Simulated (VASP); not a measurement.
These are PBE GGA, VASP's PBE PAW potentials (set 64) (plane waves; VASP) values and carry that method's errors.

VASP ran on this input.

**INCAR**
```
SYSTEM = Mg31O32
PREC = Normal
ENCUT = 400
EDIFF = 1E-5
NELM = 100
ALGO = Fast
LREAL = Auto
LASPH = .TRUE.
ISMEAR = 0
SIGMA = 0.05
GGA = PE
LWAVE = .TRUE.
LCHARG = .FALSE.
NELMIN = 4
ISYM = 0
NELECT = 253.0
ISPIN = 2
NUPDOWN = 3
MAGMOM = 63*0.0476
LORBIT = 10
IBRION = 2
ISIF = 2
NSW = 60
EDIFFG = -0.03
```

**POSCAR**
```
Mg31O32
1.0
  8.4869590160   0.0000000000   0.0000000000
  0.0000000000   8.4869590160   0.0000000000
  0.0000000000   0.0000000000   8.4869590160
Mg O
31 32
Cartesian
  4.2434795080   0.0000000000   0.0000000000
  6.3652192620   2.1217397540   0.0000000000
  6.3652192620   0.0000000000   2.1217397540
  0.0000000000   0.0000000000   0.0000000000
  2.1217397540   2.1217397540   0.0000000000
  4.2434795080   4.2434795080   0.0000000000
  6.3652192620   6.3652192620   0.0000000000
  2.1217397540   0.0000000000   2.1217397540
  4.2189946312   2.0783374456   2.1648025840
  6.3542371370   4.2312582870   2.1370162802
  4.2434795080   0.0000000000   4.2434795080
  6.3923945048   2.1027883745   4.2916769483
  6.3652192620   0.0000000000   6.3652192620
  0.0000000000   4.2434795080   0.0000000000
  2.1217397540   6.3652192620   0.0000000000
  0.0000000000   2.1217397540   2.1217397540
  2.0904143883   4.2660802799   2.1335790618
  4.2519749540   6.3757176303   2.1022706700
  0.0000000000   0.0000000000   4.2434795080
  2.1617642527   2.1136941169   4.2487329356
  6.3412351158   6.3239471803   4.2610050784
  2.1217397540   0.0000000000   6.3652192620
  4.2221093452   2.1291658431   6.3800629533
  6.3524548756   4.2365880973   6.3544238501
  0.0000000000   6.3652192620   2.1217397540
  0.0000000000   4.2434795080   4.2434795080
  2.1203309188   6.3241933021   4.2415105335
  0.0000000000   2.1217397540   6.3652192620
  2.0923579019   4.2060435318   6.3746058387
  4.2442178734   6.3220121536   6.3186088831
  0.0000000000   6.3652192620   6.3652192620
  6.3652192620   2.1217397540   2.1217397540
  0.0000000000   4.2434795080   2.1217397540
  0.0000000000   2.1217397540   4.2434795080
  2.1217397540   2.1217397540   2.1217397540
  4.2321579047   4.2268959901   2.1230722066
  6.3652192620   6.3652192620   2.1217397540
  0.0000000000   0.0000000000   2.1217397540
  4.2007306954   2.0745692358   4.2084453412
  6.3699210373   4.2905821305   4.2835294676
  0.0000000000   6.3652192620   4.2434795080
  6.3652192620   2.1217397540   6.3652192620
  0.0000000000   4.2434795080   6.3652192620
  0.0000000000   2.1217397540   0.0000000000
  2.1217397540   6.3652192620   2.1217397540
  4.2434795080   0.0000000000   2.1217397540
  2.1335960357   4.2198348402   4.2610984349
  4.2541391285   6.3844591981   4.2475447614
  6.3652192620   0.0000000000   4.2434795080
  2.1217397540   2.1217397540   6.3652192620
  4.2557177029   4.2906924610   6.3819131104
  6.3652192620   6.3652192620   6.3652192620
  0.0000000000   0.0000000000   6.3652192620
  4.2434795080   2.1217397540   0.0000000000
  6.3652192620   4.2434795080   0.0000000000
  0.0000000000   6.3652192620   0.0000000000
  2.1217397540   0.0000000000   4.2434795080
  2.1217397540   6.3652192620   6.3652192620
  4.2434795080   0.0000000000   6.3652192620
  2.1217397540   4.2434795080   0.0000000000
  4.2434795080   6.3652192620   0.0000000000
  6.3652192620   0.0000000000   0.0000000000
  2.1217397540   0.0000000000   0.0000000000
```

### KPOINTS
```
Automatic mesh
0
Gamma
1 1 1
0 0 0
```

POTCAR, in this order: Mg O (PBE.64 set). Program: vasp_gam.

Output of the run:

**OSZICAR**
```
...
DAV:   3    -0.411651782808E+03   -0.25934E+03   -0.25631E+03   736   0.114E+02
DAV:   4    -0.416839610377E+03   -0.51878E+01   -0.51746E+01   728   0.176E+01
DAV:   5    -0.416902911496E+03   -0.63301E-01   -0.63272E-01   712   0.194E+00    0.387E+01
RMM:   6    -0.373455706289E+03    0.43447E+02   -0.20086E+02   636   0.296E+01    0.157E+01
RMM:   7    -0.374207262019E+03   -0.75156E+00   -0.18613E+01   636   0.838E+00    0.134E+01
RMM:   8    -0.374096593179E+03    0.11067E+00   -0.29714E+00   636   0.369E+00    0.815E+00
RMM:   9    -0.374236434434E+03   -0.13984E+00   -0.16693E+00   642   0.260E+00    0.109E+01
RMM:  10    -0.373932269402E+03    0.30417E+00   -0.88613E-01   640   0.240E+00    0.476E+00
RMM:  11    -0.373910137380E+03    0.22132E-01   -0.23066E-01   637   0.108E+00    0.441E+00
RMM:  12    -0.373905798502E+03    0.43389E-02   -0.12650E-01   638   0.805E-01    0.361E+00
RMM:  13    -0.373883033812E+03    0.22765E-01   -0.64169E-02   638   0.521E-01    0.161E+00
RMM:  14    -0.373889107382E+03   -0.60736E-02   -0.32462E-02   639   0.389E-01    0.183E+00
RMM:  15    -0.373884912710E+03    0.41947E-02   -0.79317E-03   636   0.226E-01    0.700E-01
RMM:  16    -0.373885822350E+03   -0.90964E-03   -0.45345E-03   640   0.141E-01    0.525E-01
RMM:  17    -0.373886802754E+03   -0.98040E-03   -0.21924E-03   639   0.113E-01    0.368E-01
RMM:  18    -0.373886984635E+03   -0.18188E-03   -0.16300E-03   638   0.972E-02    0.286E-01
RMM:  19    -0.373887123966E+03   -0.13933E-03   -0.57576E-04   636   0.612E-02    0.238E-01
RMM:  20    -0.373887080288E+03    0.43677E-04   -0.22090E-04   613   0.362E-02    0.180E-01
RMM:  21    -0.373887014965E+03    0.65324E-04   -0.13904E-04   602   0.296E-02    0.576E-02
RMM:  22    -0.373887111033E+03   -0.96068E-04   -0.58950E-05   495   0.204E-02    0.874E-02
RMM:  23    -0.373887094816E+03    0.16217E-04   -0.19147E-05   398   0.124E-02    0.465E-02
RMM:  24    -0.373887097184E+03   -0.23680E-05   -0.84361E-06   381   0.695E-03
   1 F= -.37388710E+03 E0= -.37385729E+03  d E =-.373887E+03  mag=     3.0000
       N       E                     dE             d eps       ncg     rms          rms(c)
DAV:   1    -0.374297263628E+03   -0.41017E+00   -0.99728E+01   688   0.262E+01    0.348E+00
RMM:   2    -0.374423736662E+03   -0.12647E+00   -0.23949E+00   636   0.350E+00    0.438E+00
RMM:   3    -0.374435308609E+03   -0.11572E-01   -0.27144E-01   636   0.126E+00    0.292E+00
RMM:   4    -0.374418042002E+03    0.17267E-01   -0.42746E-02   636   0.516E-01    0.689E-01
RMM:   5    -0.374413544289E+03    0.44977E-02   -0.16344E-02   636   0.289E-01    0.642E-01
RMM:   6    -0.374410268983E+03    0.32753E-02   -0.10569E-02   636   0.218E-01    0.330E-01
RMM:   7    -0.374410089447E+03    0.17954E-03   -0.59949E-03   636   0.151E-01    0.478E-01
RMM:   8    -0.374409493146E+03    0.59630E-03   -0.11543E-03   628   0.833E-02    0.205E-01
RMM:   9    -0.374409567215E+03   -0.74069E-04   -0.44613E-04   610   0.438E-02    0.141E-01
RMM:  10    -0.374409629368E+03   -0.62153E-04   -0.16739E-04   571   0.322E-02    0.588E-02
RMM:  11    -0.374409648576E+03   -0.19208E-04   -0.37932E-05   479   0.143E-02    0.598E-02
RMM:  12    -0.374409643207E+03    0.53687E-05   -0.20710E-05   410   0.110E-02
   2 F= -.37440964E+03 E0= -.37439252E+03  d E =-.522546E+00  mag=     3.0000
       N       E                     dE             d eps       ncg     rms          rms(c)
DAV:   1    -0.374472701165E+03   -0.63053E-01   -0.76453E+01   674   0.229E+01    0.243E+00
RMM:   2    -0.374558304646E+03   -0.85603E-01   -0.15941E+00   636   0.300E+00    0.205E+00
RMM:   3    -0.374564655693E+03   -0.63510E-02   -0.12407E-01   636   0.914E-01    0.983E-01
RMM:   4    -0.374559296579E+03    0.53591E-02   -0.18153E-02   636   0.330E-01    0.420E-01
RMM:   5    -0.374554419942E+03    0.48766E-02   -0.11322E-02   636   0.230E-01    0.246E-01
RMM:   6    -0.374553538265E+03    0.88168E-03   -0.79989E-03   636   0.178E-01    0.219E-01
RMM:   7    -0.374553449163E+03    0.89102E-04   -0.88773E-04   632   0.692E-02    0.860E-02
RMM:   8    -0.374553474035E+03   -0.24872E-04   -0.18187E-04   599   0.306E-02    0.457E-02
RMM:   9    -0.374553493525E+03   -0.19490E-04   -0.64197E-05   549   0.184E-02    0.329E-02
RMM:  10    -0.374553495314E+03   -0.17890E-05   -0.19847E-05   400   0.999E-03
   3 F= -.37455350E+03 E0= -.37454832E+03  d E =-.666398E+00  mag=     3.0000
       N       E                     dE             d eps       ncg     rms          rms(c)
DAV:   1    -0.374553652823E+03   -0.15930E-03   -0.14728E-01   776   0.103E+00    0.113E-01
RMM:   2    -0.374553818713E+03   -0.16589E-03   -0.30391E-03   636   0.133E-01    0.123E-01
RMM:   3    -0.374553799305E+03    0.19408E-04   -0.27008E-04   626   0.415E-02    0.400E-02
RMM:   4    -0.374553789356E+03    0.99487E-05   -0.39788E-05   472   0.154E-02
   4 F= -.37455379E+03 E0= -.37454824E+03  d E =-.666692E+00  mag=     3.0000
       N       E                     dE             d eps       ncg     rms          rms(c)
DAV:   1    -0.374581777833E+03   -0.27979E-01   -0.17113E+01   720   0.120E+01    0.849E-01
RMM:   2    -0.374608592101E+03   -0.26814E-01   -0.34629E-01   636   0.158E+00    0.760E-01
RMM:   3    -0.374608161373E+03    0.43073E-03   -0.23026E-02   636   0.428E-01    0.314E-01
RMM:   4    -0.374606966729E+03    0.11946E-02   -0.35896E-03   636   0.147E-01    0.173E-01
RMM:   5    -0.374606011240E+03    0.95549E-03   -0.27633E-03   636   0.118E-01    0.119E-01
RMM:   6    -0.374605941402E+03    0.69838E-04   -0.99446E-04   636   0.697E-02    0.897E-02
RMM:   7    -0.374605931399E+03    0.10004E-04   -0.12298E-04   589   0.268E-02    0.262E-02
RMM:   8    -0.374605938030E+03   -0.66318E-05   -0.34411E-05   456   0.126E-02
   5 F= -.37460594E+03 E0= -.37460300E+03  d E =-.521487E-01  mag=     3.0000
       N       E                     dE             d eps       ncg     rms          rms(c)
DAV:   1    -0.374606704776E+03   -0.77338E-03   -0.23875E+00   784   0.447E+00    0.309E-01
RMM:   2    -0.374610414026E+03   -0.37093E-02   -0.47763E-02   636   0.585E-01    0.254E-01
RMM:   3    -0.374610365019E+03    0.49007E-04   -0.30733E-03   636   0.157E-01    0.103E-01
RMM:   4    -0.374610202012E+03    0.16301E-03   -0.50110E-04   636   0.543E-02    0.612E-02
RMM:   5    -0.374610080775E+03    0.12124E-03   -0.37728E-04   636   0.436E-02    0.387E-02
RMM:   6    -0.374610078868E+03    0.19069E-05   -0.12011E-04   595   0.241E-02    0.346E-02
RMM:   7    -0.374610075415E+03    0.34536E-05   -0.15894E-05   399   0.946E-03
   6 F= -.37461008E+03 E0= -.37460783E+03  d E =-.562861E-01  mag=     3.0000
       N       E                     dE             d eps       ncg     rms          rms(c)
DAV:   1    -0.374612032883E+03   -0.19540E-02   -0.26017E+00   707   0.444E+00    0.237E-01
RMM:   2    -0.374616247751E+03   -0.42149E-02   -0.50189E-02   636   0.569E-01    0.137E-01
RMM:   3    -0.374616136224E+03    0.11153E-03   -0.28908E-03   636   0.148E-01    0.905E-02
RMM:   4    -0.374615980111E+03    0.15611E-03   -0.51647E-04   636   0.530E-02    0.540E-02
RMM:   5    -0.374615895885E+03    0.84226E-04   -0.33403E-04   629   0.399E-02    0.315E-02
RMM:   6    -0.374615895286E+03    0.59949E-06   -0.61578E-05   549   0.182E-02
   7 F= -.37461590E+03 E0= -.37461344E+03  d E =-.581987E-02  mag=     3.0000
       N       E                     dE             d eps       ncg     rms          rms(c)
DAV:   1    -0.374615576241E+03    0.31964E-03   -0.52785E-01   736   0.199E+00    0.107E-01
RMM:   2    -0.374616438255E+03   -0.86201E-03   -0.10218E-02   636   0.257E-01    0.642E-02
RMM:   3    -0.374616417838E+03    0.20417E-04   -0.59271E-04   636   0.670E-02    0.432E-02
RMM:   4    -0.374616387022E+03    0.30816E-04   -0.10439E-04   592   0.238E-02    0.253E-02
RMM:   5    -0.374616368732E+03    0.18290E-04   -0.68456E-05   554   0.181E-02    0.154E-02
RMM:   6    -0.374616368405E+03    0.32697E-06   -0.14164E-05   387   0.860E-03
   8 F= -.37461637E+03 E0= -.37461382E+03  d E =-.629299E-02  mag=     3.0000
```

**OUTCAR**
```
------------------------ aborting loop because EDIFF is reached ----------------------------------------
  FORCE on cell =-STRESS in cart. coord.  units (eV):
  Direction    XX          YY          ZZ          XY          YZ          ZX
  --------------------------------------------------------------------------------------
  Total      -24.7152456    -24.6799182    -24.7118577      0.0231670     -0.0197742      0.0171597
  in kB      -64.7767566    -64.6841660    -64.7678770      0.0607188     -0.0518268      0.0449742
  external PRESSURE =     -64.7429332 kB  Pullay stress =       0.0000000 kB
  volume of cell :      611.30
      direct lattice vectors                 reciprocal lattice vectors
     8.486959016  0.000000000  0.000000000     0.117827834  0.000000000  0.000000000
     0.000000000  8.486959016  0.000000000     0.000000000  0.117827834  0.000000000
     0.000000000  0.000000000  8.486959016     0.000000000  0.000000000  0.117827834
  FREE ENERGIE OF THE ION-ELECTRON SYSTEM (eV)
  ---------------------------------------------------
  free  energy   TOTEN  =      -374.6163684045 eV

  energy  without entropy=     -374.6112643737  energy(sigma->0) =     -374.61381639

 total charge

# of ion       s       p       d       tot
------------------------------------------
    1        0.144   0.172   0.076   0.391
    2        0.142   0.169   0.073   0.384
    3        0.142   0.169   0.073   0.384
    4        0.143   0.171   0.075   0.389
    5        0.142   0.169   0.073   0.384
    6        0.154   0.185   0.085   0.424
    7        0.142   0.169   0.073   0.384
    8        0.142   0.169   0.073   0.384
    9        0.142   0.169   0.074   0.384
   10        0.142   0.169   0.074   0.384
   11        0.154   0.185   0.085   0.424
   12        0.142   0.169   0.074   0.384
   13        0.142   0.169   0.073   0.384
   14        0.144   0.172   0.076   0.391
   15        0.142   0.169   0.073   0.384
   16        0.142   0.169   0.073   0.384
   17        0.142   0.169   0.074   0.385
   18        0.142   0.169   0.074   0.385
   19        0.144   0.172   0.076   0.391
   20        0.142   0.169   0.074   0.385
   21        0.142   0.169   0.074   0.385
   22        0.142   0.169   0.073   0.384
   23        0.142   0.169   0.074   0.384
   24        0.142   0.169   0.074   0.385
   25        0.142   0.169   0.073   0.384
   26        0.154   0.185   0.085   0.423
   27        0.142   0.169   0.074   0.385
   28        0.142   0.169   0.073   0.384
   29        0.142   0.169   0.074   0.384
   30        0.142   0.169   0.074   0.385
   31        0.142   0.169   0.073   0.384
   32        1.568   3.547   0.000   5.115
   33        1.570   3.532   0.000   5.102
   34        1.570   3.532   0.000   5.102
   35        1.568   3.547   0.000   5.115
   36        1.575   3.524   0.000   5.099
   37        1.568   3.547   0.000   5.115
   38        1.567   3.550   0.000   5.117
   39        1.575   3.525   0.000   5.100
   40        1.575   3.525   0.000   5.099
   41        1.570   3.532   0.000   5.102
   42        1.568   3.547   0.000   5.115
   43        1.570   3.532   0.000   5.102
   44        1.567   3.549   0.000   5.116
   45        1.568   3.547   0.000   5.115
   46        1.570   3.532   0.000   5.102
   47        1.575   3.524   0.000   5.099
   48        1.575   3.524   0.000   5.099
   49        1.570   3.532   0.000   5.102
   50        1.568   3.547   0.000   5.115
   51        1.575   3.524   0.000   5.099
   52        1.568   3.547   0.000   5.115
   53        1.567   3.549   0.000   5.116
   54        1.570   3.532   0.000   5.102
   55        1.570   3.532   0.000   5.102
   56        1.567   3.549   0.000   5.117
   57        1.570   3.532   0.000   5.102
   58        1.568   3.547   0.000   5.115
   59        1.570   3.532   0.000   5.102
   60        1.570   3.532   0.000   5.102
   61        1.570   3.532   0.000   5.102
   62        1.567   3.549   0.000   5.117
   63        1.567   3.549   0.000   5.117
--------------------------------------------------
tot         54.682 118.494   2.322 175.498

 magnetization (x)

# of ion       s       p       d       tot
------------------------------------------
    1       -0.001   0.000  -0.001  -0.001
    2       -0.001  -0.000  -0.000  -0.001
    3       -0.001  -0.000  -0.000  -0.001
    4       -0.001   0.000  -0.000  -0.001
    5       -0.001  -0.000  -0.000  -0.001
    6       -0.002   0.003  -0.001   0.000
    7       -0.001  -0.000  -0.000  -0.001
    8       -0.001  -0.000  -0.000  -0.001
    9       -0.001   0.000  -0.001  -0.002
   10       -0.001   0.000  -0.000  -0.002
   11       -0.002   0.003  -0.001   0.000
   12       -0.001   0.000  -0.000  -0.002
   13       -0.001  -0.000  -0.000  -0.001
   14       -0.001   0.000  -0.001  -0.001
   15       -0.001  -0.000  -0.000  -0.001
   16       -0.001  -0.000  -0.000  -0.001
   17       -0.001   0.000  -0.001  -0.002
   18       -0.001   0.000  -0.001  -0.002
...
```
(Selected blocks of OUTCAR.)

File CONTCAR:
```
Mg31O32
   1.00000000000000
     8.4869590160000001    0.0000000000000000    0.0000000000000000
     0.0000000000000000    8.4869590160000001    0.0000000000000000
     0.0000000000000000    0.0000000000000000    8.4869590160000001
  Mg              O
    31    32
Direct
     0.4999261536331674    0.9997787203337150    0.9999250284737514
     0.7491227222721882    0.2504760435614637    0.0005047497902831
     0.7493899901477084    0.9998429974179405    0.2507666268690843
     0.9998925779183964    0.9998732897127224    0.0001346082313573
     0.2504599434316388    0.2502808810510842    0.0004361635986405
     0.4997227355837078    0.4997546926855650    0.0005246143698386
     0.7492483772821609    0.7492280153037334    0.0002076531858379
     0.2503450799276722    0.9995034682933839    0.2506401907141279
     0.4996792923306871    0.2550019273615781    0.2560328161728747
     0.7437343564800080    0.4996418470105221    0.2565527270695899
     0.4998968363928130    0.9993708463322886    0.5000494368138587
     0.7442454137363759    0.2551173604942636    0.5005729703182314
     0.7492316252335902    0.9997801900690967    0.7496386885053994
     0.9996414629994297    0.4999271026835262    0.0004446626791423
     0.2503910556852356    0.7491541254203775    0.9999777641807477
     0.9997135810885627    0.2503725715130265    0.2510297595629119
     0.2553090099428932    0.4995626459189962    0.2559148794853259
     0.4998622990973763    0.7441693531917822    0.2554274109959096
     0.0000659950256388    0.9995852608441088    0.5001203454225999
     0.2555246329371175    0.2550681830371854    0.5002257519125609
     0.7443679408138577    0.7441229549854862    0.5001778706127289
     0.2505925529732306    0.9995853376492503    0.7493901488315244
     0.4997277022833505    0.2554438968204255    0.7445249627851669
     0.7441715451138600    0.4998160720499593    0.7448688845856970
     0.9996866422081592    0.7491012118500885    0.2506697570376542
     0.9998093409253641    0.4996710405191556    0.5004412371023230
     0.2557246512661343    0.7435241014243535    0.4999815100553950
     0.9998378668628309    0.2503560538695208    0.7497274990025650
     0.2552477843741380    0.4995870559638091    0.7448955013544345
     0.4998166804044694    0.7437148857468100    0.7442401937823957
     0.9999204820075522    0.7491258908725228    0.7494047898736306
     0.7491454857385216    0.2503340305608002    0.2512069192078588
     0.9996284721700007    0.4997820451595704    0.2488302925771076
     0.0000029721243644    0.2480452620336591    0.5004723293031632
     0.2504276626197350    0.2501433240260182    0.2509418388293438
     0.4996319812799090    0.4997289522511975    0.2369724780848706
     0.7491360493987909    0.7490743001482721    0.2508105114546938
     0.9998219227020232    0.9996889678874612    0.2498552440141971
     0.4997416861781283    0.2356559206028941    0.5002300621222394
     0.7633457821021645    0.4996930002590414    0.5006932962691077
     0.9999535384063130    0.7510994546797541    0.5000992046225766
     0.7491582362161412    0.2502891597488344    0.7498294163143346
     0.9997819505276053    0.4996975216278233    0.7519995337763439
     0.9997269705841086    0.2496352172134238    0.0003315411993473
     0.2504295148115349    0.7489737678410833    0.2506226269945401
     0.4998664507572923    0.9996038125017067    0.2483979155633686
     0.2363977389509435    0.4994426825019695    0.5002850370723545
     0.5000022734042230    0.7630457423190169    0.4998307321663929
     0.7516613823572550    0.9994795517423204    0.5002848681081854
     0.2505418172249136    0.2501754851340364    0.7497634480683656
     0.4997411364501521    0.4996527234009636    0.7639709377743318
     0.7491475545059509    0.7490827574580029    0.7494757288064163
     0.9999759937607126    0.9997568273064626    0.7504073601055697
     0.4997986912116179    0.2482430441298291    0.0004429561325709
     0.7511906843556417    0.4997969698886912    0.0005695306452517
     0.9998019952316197    0.7501399014236432    0.0000398226342748
     0.2484143792403397    0.9993904099660874    0.5000532016390007
     0.2505498725162522    0.7489594163580536    0.7493344804340688
     0.4998528541760336    0.9994478259102889    0.7516285792006863
     0.2481309030335412    0.4997670498235128    0.0004327649696133
     0.4998375319364182    0.7512212418993899    0.0000275473237481
     0.7501572761825261    0.9998993378328366    0.0001697159901833
     0.2496309094659088    0.9996272723756184    0.0000078752203201
```

At this cut-off the stress carries a Pulay error, which pulls relaxed volumes low. The cell is charged, with a uniform compensating background. The supercell is sampled at Γ alone, which is coarse: total energies, pressure and levels can be off, energies of defects by several tenths of an eV.

The cell is a supercell with a defect, built from MgO (rock salt): vac_Mg, charge +1.
